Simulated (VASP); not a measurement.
# GaS monolayer under biaxial strain, part 3 of 7

Aim: strain GaS monolayer in both directions of its plane and follow energy, thickness and gap.

VASP 6.6.1, plane waves and PAW; the level of theory is named at each step.

So far, gap on the k-mesh (eV): step 2 (relaxing the monolayer) 2.54.

### 5. Strained, atoms relaxed, biaxial strain -0.04

Level of this step: PBE with D3(BJ); plane waves and PAW (Ga, S) (VASP).

The cell is held at the strained lattice, and the atoms relax in it.

INCAR

```
SYSTEM = GaS
PREC = Normal
ENCUT = 350
EDIFF = 1E-06
NELM = 120
ISMEAR = 0
SIGMA = 0.03
LREAL = .FALSE.
ALGO = Fast
GGA = PE
IVDW = 12
NBANDS = 15
LORBIT = 11
LWAVE = .FALSE.
LCHARG = .FALSE.
KPAR = 4
IBRION = 2
NSW = 30
ISIF = 2
EDIFFG = -0.015
POTIM = 0.4
MAXMIX = 40
IDIPOL = 3
LDIPOL = .TRUE.
DIPOL = 0.5 0.5 0.5
```

POSCAR

```
GaS
1.0
    3.4590362633      0.0000000000      0.0000000000
   -1.7295181316      2.9956132766      0.0000000000
    0.0000000000      0.0000000000     22.0000000000
Ga S
2 2
Direct
    0.3333333333      0.6666666667      0.4442858712
    0.3333333333      0.6666666667      0.5557141288
    0.6666666667      0.3333333333      0.3942470002
    0.6666666667      0.3333333333      0.6057529998
```

KPOINTS

```
Automatic mesh
0
Gamma
12 12 1
0 0 0
```

PAW data sets: Ga and S (PBE family, release 64).

On the command line:

```console
$ mpirun -np 4 vasp_std
```

The log of the run:

```text
[... set-up lines as in an earlier step ...]
 entering main loop
       N       E                     dE             d eps       ncg     rms          rms(c)
DAV:   1     0.110124677437E+03    0.11012E+03   -0.49394E+03   570   0.637E+02
DAV:   2    -0.393652833085E+01   -0.11406E+03   -0.10876E+03   867   0.143E+02
DAV:   3    -0.166598787258E+02   -0.12723E+02   -0.12612E+02   766   0.579E+01
DAV:   4    -0.169822227959E+02   -0.32234E+00   -0.32185E+00   812   0.111E+01
DAV:   5    -0.169908054761E+02   -0.85827E-02   -0.85813E-02   802   0.178E+00    0.106E+01
RMM:   6    -0.165068412509E+02    0.48396E+00   -0.60098E-01   570   0.365E+00    0.689E+00
RMM:   7    -0.164376482533E+02    0.69193E-01   -0.70225E-01   570   0.410E+00    0.120E+00
RMM:   8    -0.164112892365E+02    0.26359E-01   -0.83150E-02   570   0.173E+00    0.280E-01
RMM:   9    -0.164112975508E+02   -0.83143E-05   -0.83937E-03   570   0.641E-01    0.133E-01
RMM:  10    -0.164111477332E+02    0.14982E-03   -0.13315E-03   610   0.254E-01    0.364E-02
RMM:  11    -0.164112033103E+02   -0.55577E-04   -0.40702E-04   587   0.127E-01    0.385E-02
RMM:  12    -0.164112648927E+02   -0.61582E-04   -0.13662E-04   610   0.658E-02    0.136E-02
RMM:  13    -0.164113637156E+02   -0.98823E-04   -0.49632E-05   589   0.343E-02    0.254E-02
RMM:  14    -0.164115149462E+02   -0.15123E-03   -0.24337E-05   570   0.250E-02    0.869E-03
RMM:  15    -0.164115417950E+02   -0.26849E-04   -0.97523E-06   500   0.137E-02    0.638E-03
RMM:  16    -0.164115895547E+02   -0.47760E-04   -0.40233E-06   452   0.871E-03    0.358E-03
RMM:  17    -0.164115942448E+02   -0.46901E-05   -0.14550E-06   411   0.526E-03    0.203E-03
RMM:  18    -0.164115992922E+02   -0.50473E-05   -0.81387E-07   404   0.415E-03    0.192E-03
RMM:  19    -0.164116020780E+02   -0.27858E-05   -0.49421E-07   360   0.237E-03    0.117E-03
RMM:  20    -0.164116036807E+02   -0.16027E-05   -0.42298E-08   250   0.135E-03    0.653E-04
RMM:  21    -0.164116057722E+02   -0.20915E-05   -0.11931E-07   354   0.178E-03    0.727E-04
RMM:  22    -0.164116068284E+02   -0.10561E-05   -0.18507E-08   221   0.103E-03    0.600E-04
RMM:  23    -0.164116069650E+02   -0.13667E-06   -0.80032E-09   211   0.978E-04
   1 F= -.17319540E+02 E0= -.17319540E+02  d E =-.173195E+02
 curvature:   0.00 expect dE= 0.000E+00 dE for cont linesearch  0.000E+00
 trial: gam= 0.00000 g(F)=  0.980E-01 g(S)=  0.000E+00 ort = 0.000E+00 (trialstep = 0.100E+01)
 search vector abs. value=  0.980E-01
 bond charge predicted
       N       E                     dE             d eps       ncg     rms          rms(c)
DAV:   1    -0.164507844369E+02   -0.39178E-01   -0.23075E+00   661   0.810E+00    0.818E-01
RMM:   2    -0.164709050627E+02   -0.20121E-01   -0.13596E-01   570   0.233E+00    0.797E-01
RMM:   3    -0.164567741825E+02    0.14131E-01   -0.22160E-02   572   0.965E-01    0.388E-01
RMM:   4    -0.164570168934E+02   -0.24271E-03   -0.11460E-02   572   0.621E-01    0.580E-02
RMM:   5    -0.164575223878E+02   -0.50549E-03   -0.50834E-03   608   0.382E-01    0.120E-01
RMM:   6    -0.164574808816E+02    0.41506E-04   -0.67042E-04   615   0.166E-01    0.138E-01
RMM:   7    -0.164574952638E+02   -0.14382E-04   -0.16565E-04   649   0.702E-02    0.159E-01
RMM:   8    -0.164573514479E+02    0.14382E-03   -0.40857E-04   570   0.871E-02    0.123E-01
RMM:   9    -0.164574093869E+02   -0.57939E-04   -0.45181E-05   571   0.381E-02    0.139E-01
RMM:  10    -0.164574163573E+02   -0.69704E-05   -0.74780E-06   564   0.179E-02    0.149E-01
RMM:  11    -0.164574168041E+02   -0.44676E-06   -0.15358E-06   403   0.833E-03
   2 F= -.17363488E+02 E0= -.17363488E+02  d E =-.439487E-01
[...]
3 F= -.17363986E+02 E0= -.17363986E+02  d E =-.444465E-01
[...]
4 F= -.17369696E+02 E0= -.17369696E+02  d E =-.571022E-02
[...]
5 F= -.17378004E+02 E0= -.17378004E+02  d E =-.140175E-01
 curvature:  -2.20 expect dE=-0.161E-03 dE for cont linesearch -0.159E-03
 ZBRENT: extrapolating
 opt :   4.4041  next Energy=   -17.378176 (dE=-0.142E-01)
 bond charge predicted
       N       E                     dE             d eps       ncg     rms          rms(c)
DAV:   1    -0.164820059338E+02   -0.10426E-02   -0.49163E-02   605   0.118E+00    0.156E-01
RMM:   2    -0.164821976780E+02   -0.19174E-03   -0.21556E-03   570   0.314E-01    0.642E-02
RMM:   3    -0.164822326605E+02   -0.34983E-04   -0.46061E-04   593   0.146E-01    0.362E-02
RMM:   4    -0.164822453607E+02   -0.12700E-04   -0.10194E-04   643   0.659E-02    0.126E-02
RMM:   5    -0.164822474817E+02   -0.21210E-05   -0.85155E-06   512   0.191E-02    0.409E-03
RMM:   6    -0.164822472229E+02    0.25879E-06   -0.12612E-06   406   0.765E-03
   6 F= -.17378162E+02 E0= -.17378162E+02  d E =-.141754E-01
 curvature:  -2.39 expect dE=-0.387E-06 dE for cont linesearch -0.121E-06
 trial: gam=-0.00163 g(F)=  0.162E-06 g(S)=  0.000E+00 ort = 0.189E-04 (trialstep = 0.167E+01)
 search vector abs. value=  0.119E-06
 reached required accuracy - stopping structural energy minimisation
```

It took 36 s on 4 MPI ranks of Intel Xeon Platinum 8488C (Sapphire Rapids), shared host; peak memory 0.81 GiB.

Parts of OUTCAR (step 5):

```text
   ENCUT  =  350.0 eV  25.72 Ry    5.07 a.u.   5.28  5.28 33.56*2*pi/ulx,y,z

   NELECT =      18.0000    total number of electrons

 Edisp (eV)   -0.89704

 E-fermi :  -3.3154

 k-point     1 :       0.0000    0.0000    0.0000
  band No.  band energies     occupation
    ...
      5      -3.6339      2.00000
      6      -3.5525      2.00000
      7      -3.5525      2.00000
      8      -3.4760      2.00000
      9      -3.4760      2.00000
     10       0.0748      0.00000
     11       1.3388      0.00000
     12       2.6820      0.00000
     13       2.6918      0.00000
     14       2.8705      0.00000
    ...

 Edisp (eV)   -0.89591

  Total       3.25358     3.25358    -0.00845     0.00000     0.00000     0.00000
  in kB      22.86696    22.86696    -0.05937     0.00000     0.00000     0.00000
  external pressure =       15.22 kB  Pullay stress =        0.00 kB

 POSITION                                       TOTAL-FORCE (eV/Angst)
 -----------------------------------------------------------------------------------
     -0.00000      1.99708      9.77469        -0.000000      0.000000      0.000604
     -0.00000      1.99708     12.22531        -0.000000      0.000000     -0.000604
      1.72952      0.99854      8.60122        -0.000000      0.000000     -0.001317
      1.72952      0.99854     13.39878         0.000000     -0.000000      0.001317
 -----------------------------------------------------------------------------------
    total drift:                               -0.000002      0.000001      0.000000

  FREE ENERGIE OF THE ION-ELECTRON SYSTEM (eV)
  ---------------------------------------------------
  free  energy   TOTEN  =       -17.3781615695 eV

  energy  without entropy=      -17.3781615695  energy(sigma->0) =      -17.37816157

 vacuum level on the upper side and lower side of the slab         2.843         2.843

[... 5 parts as in an earlier step ...]

[... 13 further parts left out ...]
```

Step by step:

```
step  energy less that of the first step (eV)  largest force (eV/Å)
   1                                   0.0000                0.8104
   2                                  -0.0439                0.3220
   3                                  -0.0444                0.2103
   4                                  -0.0502                0.1588
   5                                  -0.0585                0.0242
   6                                  -0.0586                0.0013
```

The atoms that moved most (Å):

| atom | dx | dy | dz | length |
| --- | --- | --- | --- | --- |
| S4 | 0.000 | 0.000 | 0.072 | 0.072 |
| S3 | 0.000 | 0.000 | -0.072 | 0.072 |

Final coordinates:

```
Ga S
1.0
     3.45904    0.00000    0.00000
    -1.72952    2.99561    0.00000
     0.00000    0.00000   22.00000
Ga S
2 2
Direct
  0.33333 0.66667 0.44430
  0.33333 0.66667 0.55570
  0.66667 0.33333 0.39096
  0.66667 0.33333 0.60904
```

This step gave:

```yaml
electronic_cycles: 67
free_energy_toten: -17.38 eV
fermi_energy: -3.315 eV
gap_on_the_k_mesh: 2.726 eV
least_direct_gap_on_the_k_mesh: 3.389 eV
```

The run ended after 6 ionic steps, 0.059 eV below its first step, once the forces on the free atoms met EDIFFG = -0.015.

### 6. Strained, levels with spin-orbit coupling, biaxial strain -0.04

This step: PBE with D3(BJ), spin-orbit coupling; plane waves and PAW (Ga, S) (VASP 6.6.1).

A static run with spin-orbit coupling gives the gap and the vacuum level at this strain.

INCAR

```
SYSTEM = GaS
PREC = Normal
ENCUT = 350
EDIFF = 1E-06
NELM = 120
ISMEAR = 0
SIGMA = 0.03
LREAL = .FALSE.
ALGO = Fast
GGA = PE
IVDW = 12
LNONCOLLINEAR = .TRUE.
MAGMOM = 0 0 0 0 0 0 0 0 0 0 0 0
NBANDS = 30
GGA_COMPAT = .FALSE.
LASPH = .TRUE.
LSORBIT = .TRUE.
LWAVE = .FALSE.
LCHARG = .FALSE.
KPAR = 4
IDIPOL = 3
LDIPOL = .TRUE.
DIPOL = 0.5 0.5 0.5
LVHAR = .TRUE.
LVACPOTAV = .TRUE.
```

POSCAR

```
GaS
1.0
    3.4590362633      0.0000000000      0.0000000000
   -1.7295181316      2.9956132766      0.0000000000
    0.0000000000      0.0000000000     22.0000000000
Ga S
2 2
Direct
    0.3333333333      0.6666666667      0.4443039986
    0.3333333333      0.6666666667      0.5556960014
    0.6666666667      0.3333333333      0.3909644922
    0.6666666667      0.3333333333      0.6090355078
```

KPOINTS is that of step 5.

KPOINTS_OPT

```
Line mode
14
Line-mode
Reciprocal
  0.00000000   0.00000000   0.00000000 GAMMA
  0.50000000   0.00000000   0.00000000 M

  0.50000000   0.00000000   0.00000000 M
  0.33333333   0.33333333   0.00000000 K

  0.33333333   0.33333333   0.00000000 K
  0.00000000   0.00000000   0.00000000 GAMMA
```

On the command line:

```console
$ mpirun -np 4 vasp_ncl
```

The log of the run:

```text
[... set-up lines as in an earlier step ...]
 entering main loop
       N       E                     dE             d eps       ncg     rms          rms(c)
DAV:   1     0.111216797758E+03    0.11122E+03   -0.47544E+03  1868   0.639E+02
DAV:   2    -0.957023457390E+00   -0.11217E+03   -0.10683E+03  2762   0.152E+02
DAV:   3    -0.165042045159E+02   -0.15547E+02   -0.15370E+02  2324   0.617E+01
DAV:   4    -0.170354151335E+02   -0.53121E+00   -0.52958E+00  2496   0.138E+01
DAV:   5    -0.170505907227E+02   -0.15176E-01   -0.15169E-01  2552   0.234E+00    0.103E+01
RMM:   6    -0.165783669291E+02    0.47222E+00   -0.61770E-01  1985   0.365E+00    0.671E+00
RMM:   7    -0.165196113282E+02    0.58756E-01   -0.62093E-01  2128   0.384E+00    0.121E+00
RMM:   8    -0.164972458992E+02    0.22365E-01   -0.58296E-02  2179   0.156E+00    0.546E-01
RMM:   9    -0.164968736757E+02    0.37222E-03   -0.90339E-03  2355   0.642E-01    0.150E-01
RMM:  10    -0.164963602861E+02    0.51339E-03   -0.20232E-03  2293   0.303E-01    0.439E-02
RMM:  11    -0.164963925052E+02   -0.32219E-04   -0.65052E-04  2576   0.170E-01    0.323E-02
RMM:  12    -0.164964620043E+02   -0.69499E-04   -0.24738E-04  2401   0.880E-02    0.160E-02
RMM:  13    -0.164965318433E+02   -0.69839E-04   -0.67560E-05  2469   0.461E-02    0.966E-03
RMM:  14    -0.164965862496E+02   -0.54406E-04   -0.16529E-05  2472   0.244E-02    0.832E-03
RMM:  15    -0.164966776203E+02   -0.91371E-04   -0.23409E-05  2387   0.193E-02    0.505E-03
RMM:  16    -0.164967211271E+02   -0.43507E-04   -0.10908E-05  2297   0.145E-02    0.630E-03
RMM:  17    -0.164967465159E+02   -0.25389E-04   -0.35088E-06  2243   0.930E-03    0.105E-03
RMM:  18    -0.164967559901E+02   -0.94742E-05   -0.12371E-06  2013   0.521E-03    0.150E-03
RMM:  19    -0.164967610714E+02   -0.50813E-05   -0.86039E-07  1951   0.315E-03    0.731E-04
RMM:  20    -0.164967624580E+02   -0.13866E-05   -0.97200E-08  1484   0.155E-03    0.462E-04
RMM:  21    -0.164967666697E+02   -0.42117E-05   -0.15228E-07  1670   0.160E-03    0.505E-04
RMM:  22    -0.164967682048E+02   -0.15352E-05   -0.32838E-08  1129   0.896E-04    0.322E-04
RMM:  23    -0.164967693620E+02   -0.11572E-05   -0.26199E-08  1097   0.918E-04    0.289E-04
RMM:  24    -0.164967698717E+02   -0.50975E-06   -0.22185E-08  1065   0.884E-04
 [... a notice as in an earlier step ...]

   1 F= -.17392684E+02 E0= -.17392684E+02  d E =-.193561E-18  mag=    -0.0000     0.0000     0.0000
 Start KPOINTS_OPT (optional k-point list driver)
k-point batch [1-31\42]
       N       E                     dE             ncg
DAV:   1    -0.790324929081E+03   -0.13007E+05     1876
DAV:   2    -0.415181007999E+04   -0.33615E+04     2746
DAV:   3    -0.458957012932E+04   -0.43776E+03     2222
DAV:   4    -0.460505835836E+04   -0.15488E+02     2510
DAV:   5    -0.460544362155E+04   -0.38526E+00     2488
DAV:   6    -0.460545991175E+04   -0.16290E-01     2674
DAV:   7    -0.460546043031E+04   -0.51856E-03     2502
DAV:   8    -0.460546046037E+04   -0.30057E-04     2266
DAV:   9    -0.460546046170E+04   -0.13385E-05     1788
DAV:  10    -0.460546046185E+04   -0.14723E-06     1618
k-point batch [32-42\42]
       N       E                     dE             ncg
DAV:   1     0.102868019426E+05   -0.23741E+04      676
DAV:   2     0.919206265829E+04   -0.10947E+04      960
DAV:   3     0.902888567858E+04   -0.16318E+03      840
DAV:   4     0.902306369905E+04   -0.58220E+01     1000
DAV:   5     0.902294703020E+04   -0.11667E+00      898
DAV:   6     0.902294312795E+04   -0.39023E-02      974
DAV:   7     0.902294298439E+04   -0.14355E-03      900
DAV:   8     0.902294297678E+04   -0.76141E-05      804
DAV:   9     0.902294297633E+04   -0.44673E-06      706
```

The job ended after 2.5 min (4 MPI ranks; peak memory 2.1 GiB).

Parts of OUTCAR (step 6):

```text
   k-points           NKPTS =     31   k-points in BZ     NKDIM =     31   number of bands    NBANDS=     30

   NELECT =      18.0000    total number of electrons

 dipolmoment           0.000000      0.000000     -0.000000 electrons x Angstroem

 E-fermi :  -3.2603

 k-point     1 :       0.0000    0.0000    0.0000
  band No.  band energies     occupation
    ...
     14      -3.5109      1.00000
     15      -3.4927      1.00000
     16      -3.4927      1.00000
     17      -3.4354      1.00000
     18      -3.4354      1.00000
     19       0.0854      0.00000
     20       0.0854      0.00000
     21       1.3436      0.00000
     22       1.3436      0.00000
     23       2.6718      0.00000
    ...

 Edisp (eV)   -0.89591

  Total       3.25150     3.25150    -0.03651     0.00000     0.00000    -0.00000
  in kB      22.85232    22.85232    -0.25659     0.00000     0.00000    -0.00000
  external pressure =       15.15 kB  Pullay stress =        0.00 kB

 POSITION                                       TOTAL-FORCE (eV/Angst)
 -----------------------------------------------------------------------------------
     -0.00000      1.99708      9.77469        -0.000000      0.000000      0.009913
     -0.00000      1.99708     12.22531         0.000000      0.000000     -0.009913
      1.72952      0.99854      8.60122        -0.000000     -0.000000     -0.000390
      1.72952      0.99854     13.39878        -0.000000     -0.000000      0.000390
 -----------------------------------------------------------------------------------
    total drift:                               -0.000001      0.000001     -0.000000

  FREE ENERGIE OF THE ION-ELECTRON SYSTEM (eV)
  ---------------------------------------------------
  free  energy   TOTEN  =       -17.3926842184 eV

  energy  without entropy=      -17.3926842184  energy(sigma->0) =      -17.39268422

 vacuum level on the upper side and lower side of the slab         3.080         3.080

 Spin-Orbit-Coupling matrix elements
 Ion:    1  E_soc:     -0.0047671
 Ion:    2  E_soc:     -0.0047671
 Ion:    3  E_soc:     -0.0018898
 Ion:    4  E_soc:     -0.0018898

[... 5 parts as in an earlier step ...]

[... 10 further parts left out ...]
```

LASPH is switched on together with spin-orbit coupling, so the change from the scalar run holds both.

Numbers from this step:

```yaml
electronic_cycles: 24
free_energy_toten: -17.39 eV
fermi_energy: -3.260 eV
least_gap_on_mesh_and_path: 2.704 eV
least_direct_gap_on_mesh_and_path: 3.396 eV
vacuum_levels: 3.08, 3.08 eV
ionisation_potentials_of_the_upper_and_lower_face: 6.515, 6.515 eV
electron_affinities_of_the_upper_and_lower_face: 3.812, 3.812 eV
```

On-site spin-orbit energy by atom:

```
atom  on-site spin-orbit energy (eV)
 Ga1                         -0.0048
 Ga2                         -0.0048
  S3                         -0.0019
  S4                         -0.0019
```

The electronic bands at the labelled points (eV, zero at the valence-band top; v1 is the highest filled band, c1 the lowest empty one):

```csv
point,v4,v3,v2,v1,c1,c2,c3,c4
Γ,-0.06,-0.06,0.00,0.00,3.52,3.52,4.78,4.78
0.46 of the way,-0.70,-0.70,-0.03,-0.03,3.92,3.92,4.33,4.33
M,-1.36,-1.36,-1.11,-1.11,2.85,2.85,3.22,3.22
0.46 of the way,-1.55,-1.54,-1.07,-1.06,3.10,3.11,3.72,3.74
K,-1.43,-1.41,-1.17,-1.16,2.70,2.73,4.16,4.18
0.54 of the way,-1.29,-1.28,-0.03,-0.03,4.26,4.27,4.59,4.61
Γ,-0.06,-0.06,0.00,0.00,3.52,3.52,4.78,4.78
```

Zero at the Fermi level. The planar average of the electrostatic potential by height:

```csv
height (Å),planar average of the electrostatic potential (eV)
0,6.34
1,6.34
2,6.34
3,6.34
4,6.34
5,6.34
6,6.33
7,6.04
8,-0.834
9,-9.91
10,-1.41
11,2.78
12,-1.41
13,-9.91
14,-0.834
15,6.04
16,6.33
17,6.34
18,6.34
19,6.34
20,6.34
21,6.34
```

[end of part 3 of 7]

[Lines on the potential files, build, host, timing and source positions are cut from VASP's logs without a mark.]

[Logs are printed without paths, hosts, clocks, repeated set-up lines and the standing remarks that a program may print on its own settings, such as how far it seeks lower states.]

[Hosts, paths, dates, database ids (printed as entryN), source tags and the programs' standing remarks are cut or masked in the printed files.]

[Runs that stopped without an error message from VASP are left out.]

[In band tables of VASP the shares of atoms and orbitals are scaled to a sum of 1 inside the atoms' spheres.]
